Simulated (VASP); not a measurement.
Level of theory: LDA (Ceperley-Alder, Perdew-Zunger), VASP's LDA PAW potentials (set 64) (plane waves; VASP 6.6.1).

Input for VASP

**KPOINTS**
```
k-points along high-symmetry lines
10
Line-mode
Reciprocal
  0.000000   0.000000   0.000000 ! GAMMA
 -0.000000   0.500000   0.000000 ! M

 -0.000000   0.500000   0.000000 ! M
 -0.333333   0.666667   0.000000 ! K

 -0.333333   0.666667   0.000000 ! K
  0.000000   0.000000   0.000000 ! GAMMA

  0.000000   0.000000   0.000000 ! GAMMA
  0.000000   0.000000   0.500000 ! A

  0.000000   0.000000   0.500000 ! A
 -0.000000   0.500000   0.500000 ! L

 -0.000000   0.500000   0.500000 ! L
 -0.333333   0.666667   0.500000 ! H

 -0.333333   0.666667   0.500000 ! H
  0.000000   0.000000   0.500000 ! A

 -0.000000   0.500000   0.500000 ! L
 -0.000000   0.500000   0.000000 ! M

 -0.333333   0.666667   0.500000 ! H
 -0.333333   0.666667   0.000000 ! K
```

**INCAR**
```
# general
SYSTEM   =  Zn
PREC     =  Accurate
ENCUT    =  400
LREAL    =  F   # projection in real space or not
LASPH    =  T   # aspherical one-centre terms
ICHARG   =  11

# electronic loop
EDIFF    =  1E-7   # SCF stop (eV)
NELM     =  100
ALGO     =  Normal
LMAXMIX  =  4   # l cut-off of mixed one-centre charges

# smearing
ISMEAR   =  0   # Gaussian
SIGMA    =  0.05   # width (eV)

# output
LWAVE    =  F
LCHARG   =  F
LORBIT   =  11
```

**POSCAR**
```
Zn
1.0
  1.3007335243  -2.2529369474   0.0000000000
  1.3007335243   2.2529369474   0.0000000000
  0.0000000000   0.0000000000   4.5789777820
Zn
2
Cartesian
  1.3007335243   0.7509804844   1.1447444455
  1.3007335243  -0.7509804844   3.4342333365
```

POTCAR, in this order: Zn (LDA.64 set). Program: vasp_std. Read from the step before: CHGCAR.

The run wrote:

OUTCAR:
```
 ion  position               nearest neighbor table
   1  0.333  0.667  0.250-   2 2.74   2 2.74   2 2.74   2 2.74   2 2.74   2 2.74
   2  0.667  0.333  0.750-   1 2.74   1 2.74   1 2.74   1 2.74   1 2.74   1 2.74
  LATTYP: Found a hexagonal cell.
 ALAT       =     2.6014673917
 C/A-ratio  =     1.7601519037
 Subroutine PRICEL returns:
 Original cell was already a primitive cell.
 Subroutine GETGRP returns: Found 24 space group operations
The static configuration has the point symmetry D_3d.
 The point group associated with its full space group is D_6h.
The dynamic configuration has the point symmetry D_3d.
 Subroutine INISYM returns: Found 24 space group operations
   k-points           NKPTS =     90   k-points in BZ     NKDIM =     90   number of bands    NBANDS=     16
   number of dos      NEDOS =    301   number of ions     NIONS =      2
   total plane-waves  NPLWV =   9720
   dimension x,y,z NGX =    18 NGY =   18 NGZ =   30
   dimension x,y,z NGXF=    36 NGYF=   36 NGZF=   60
   ions per type =               2
   PREC   = accura    normal or accurate (medium, high low for compatibility)
   ISTART =      0    job   : 0-new  1-cont  2-samecut
   ICHARG =     11    charge: 1-file 2-atom 10-const
   ISPIN  =      1    spin polarized calculation?
   LNONCOLLINEAR =      F non collinear calculations
   LSORBIT =      F    spin-orbit coupling
   INIWAV =      1    electr: 0-lowe 1-rand  2-diag
   ENCUT  =  400.0 eV  29.40 Ry    5.42 a.u.   4.24  4.24  7.47*2*pi/ulx,y,z
   NELM   =    100;   NELMIN=  2; NELMDL= -5     # of ELM steps
   EDIFF  = 0.1E-06   stopping-criterion for ELM
   LREAL  =      F    real-space projection
   NLSPLINE    = F    spline interpolate recip. space projectors
   LMAXMIX     =    4 max onsite mixed and CHGCAR
   VOSKOWN=      0    Vosko Wilk Nusair interpolation
   EDIFFG = 0.1E-05   stopping-criterion for IOM
   NSW    =      0    number of steps for IOM
   NBLOCK =      1;   KBLOCK =      1    inner block; outer block
   IBRION =     -1    ionic relax: 0-MD 1-quasi-New 2-CG
   NFREE  =      0    steps in history (QN), initial steepest desc. (CG)
   ISIF   =      2    stress and relaxation
   ISYM   =      2    0-nonsym 1-usesym 2-fastsym
   TEIN   =    0.0    initial temperature
   TEBEG  =    0.0;   TEEND  =   0.0 temperature during run
   SMASS  =  -3.00    Nose mass-parameter (am)
   PSTRESS=    0.0 pullay stress
   NELECT =      24.0000    total number of electrons
   EFERMI =   0.00;   METHOD = LEGACY
   ISMEAR =     0;   SIGMA  =   0.05  broadening in eV -4-tet -1-fermi 0-gaus
   IALGO  =     38    algorithm
   LDIAG  =      T    sub-space diagonalisation (order eigenvalues)
   IMIX   =      4    mixing-type and parameters
     AMIX     =   0.40;   BMIX     =  1.00
     AMIX_MAG =   1.60;   BMIX_MAG =  1.00
     AMIN     =   0.10
   GGA     = CA    functional components
   VOSKOWN =     0    Vosko Wilk Nusair interpolation
   LHFCALC =     F    Hartree Fock is set to
   LHFONE  =     F    Hartree Fock one center treatment
   AEXX    =    0.0000 exact exchange contribution
   IVDW    =     0    specifies the selected vdW correction
   LEPSILON=     F    determine dielectric tensor
   LRPA    =     F    only Hartree local field effects (RPA)
  energy-cutoff  :      400.00
  volume of cell :       26.84
      direct lattice vectors                 reciprocal lattice vectors
     1.300733524 -2.252936947  0.000000000     0.384398488 -0.221932531  0.000000000
     1.300733524  2.252936947  0.000000000     0.384398488  0.221932531  0.000000000
     0.000000000  0.000000000  4.578977782     0.000000000  0.000000000  0.218389354
 k-point     1 :   0.0000 0.0000 0.0000  plane waves:     513
 k-point     2 :   0.0000 0.0556 0.0000  plane waves:     505
 k-point     3 :   0.0000 0.1111 0.0000  plane waves:     495
 k-point     4 :   0.0000 0.1667 0.0000  plane waves:     495
 k-point     5 :   0.0000 0.2222 0.0000  plane waves:     485
 k-point     6 :   0.0000 0.2778 0.0000  plane waves:     491
 k-point     7 :   0.0000 0.3333 0.0000  plane waves:     490
 k-point     8 :   0.0000 0.3889 0.0000  plane waves:     486
...
```

**OSZICAR**
```
       N       E                     dE             d eps       ncg     rms          rms(c)
DAV:   1     0.833876156227E+02    0.83388E+02   -0.11164E+04  3000   0.212E+03
DAV:   2    -0.348932868431E+00   -0.83737E+02   -0.82064E+02  2944   0.277E+02
DAV:   3    -0.267190510520E+01   -0.23230E+01   -0.23197E+01  3552   0.564E+01
DAV:   4    -0.267786784071E+01   -0.59627E-02   -0.59626E-02  3464   0.287E+00
DAV:   5    -0.267787728949E+01   -0.94488E-05   -0.94483E-05  3424   0.930E-02
DAV:   6    -0.267787732035E+01   -0.30858E-07   -0.31434E-07  3472   0.493E-03
   1 F= -.26778773E+01 E0= -.26774777E+01  d E =-.799192E-03
```

File OUTCAR:
```
 val. band max:        3.7913134434   @ k =  -0.3333   0.6667   0.2222

 cond. band min:       3.8209991070   @ k =  -0.3333   0.6667   0.1667



 k-point     1 :       0.0000    0.0000    0.0000
  band No.  band energies     occupation
      1      -7.5970      2.00000
      2      -5.3339      2.00000
      3      -4.4438      2.00000
      4      -4.2401      2.00000
      5      -4.2401      2.00000
      6      -4.1587      2.00000
      7      -4.1587      2.00000
      8      -3.8516      2.00000
      9      -3.8516      2.00000
     10      -3.5138      2.00000
     11      -3.5138      2.00000
     12      -0.1283      2.00000
     13       1.5403      2.00000
     14      20.5800      0.00000
     15      21.6590      0.00000
     16      21.6591      0.00000

 k-point     2 :       0.0000    0.0556    0.0000
  band No.  band energies     occupation
      1      -7.5012      2.00000
      2      -5.2917      2.00000
      3      -4.4381      2.00000
      4      -4.2459      2.00000
      5      -4.2151      2.00000
      6      -4.1694      2.00000
      7      -4.1352      2.00000
      8      -3.8733      2.00000
      9      -3.8630      2.00000
     10      -3.5836      2.00000
     11      -3.5110      2.00000
     12       0.0427      2.00000
     13       1.5876      2.00000
     14      19.8718      0.00000
     15      20.6840      0.00000
     16      20.7105      0.00000

 k-point     3 :       0.0000    0.1111    0.0000
  band No.  band energies     occupation
      1      -7.2174      2.00000
      2      -5.1764      2.00000
      3      -4.4339      2.00000
      4      -4.2536      2.00000
      5      -4.1888      2.00000
      6      -4.1428      2.00000
      7      -4.0678      2.00000
      8      -3.9528      2.00000
      9      -3.8945      2.00000
     10      -3.7361      2.00000
     11      -3.5042      2.00000
     12       0.5153      2.00000
     13       1.7358      2.00000
     14      17.1329      0.00000
...
```

The density is held fixed in this step, so its total energy and stress have no physical meaning.

The crystal is Zn in the hcp structure, a metal. The "val. band max" and "cond. band min" in the log are only the highest filled and lowest empty levels among the sampled k-points, so the small distance between them is no band gap. It was relaxed first, which changed the volume by -12 %.
